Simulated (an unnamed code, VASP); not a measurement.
**Two plane-wave programs on NbSeS**

```
CELL_PARAMETERS angstrom
3.56210 0.00000 0.00000
-1.78105 3.08487 0.00000
0.00000 0.00000 32.00000
ATOMIC_POSITIONS crystal
Nb 0.00000 0.00000 0.50000
S 0.33333 0.66667 0.55225
Se 0.33333 0.66667 0.44775
```

The cell was built by a generator and needn't be a form met in nature.

Alike in both runs: task single point; functional PBE; dispersion D3(BJ); k mesh 6 × 6 × 1; occupations gaussian, width 0.1 eV; no spin polarisation.

```csv
,VASP,unnamed code
version,VASP 6.6.1,unnamed code
potentials or method,"VASP PAW PBE potentials, release 64 (Nb_sv, S, Se)","scalar-relativistic, plane waves, PAW"
plane-wave cutoff (eV),520,420
valence electrons in the cell,25,35
```

VASP gave:

| Item | Value |
| --- | --- |
| gap on the k mesh at the Fermi level (eV) | none |
| rms of the force components (eV/Å) | 0.910 |
| work function, face that differs most (eV) | 6.20 |

Problem. Estimate the unnamed code's values.

Solution. gap on the k mesh at the Fermi level (eV): none; rms of the force components (eV/Å): 0.903; work function, face that differs most (eV): 6.22.

Atom by atom the forces differ by 0.006 eV/Å (rms over components). A gap of «none» marks a metal or a gap that the smearing closes. The two sets of potentials don't hold the same shells in valence.
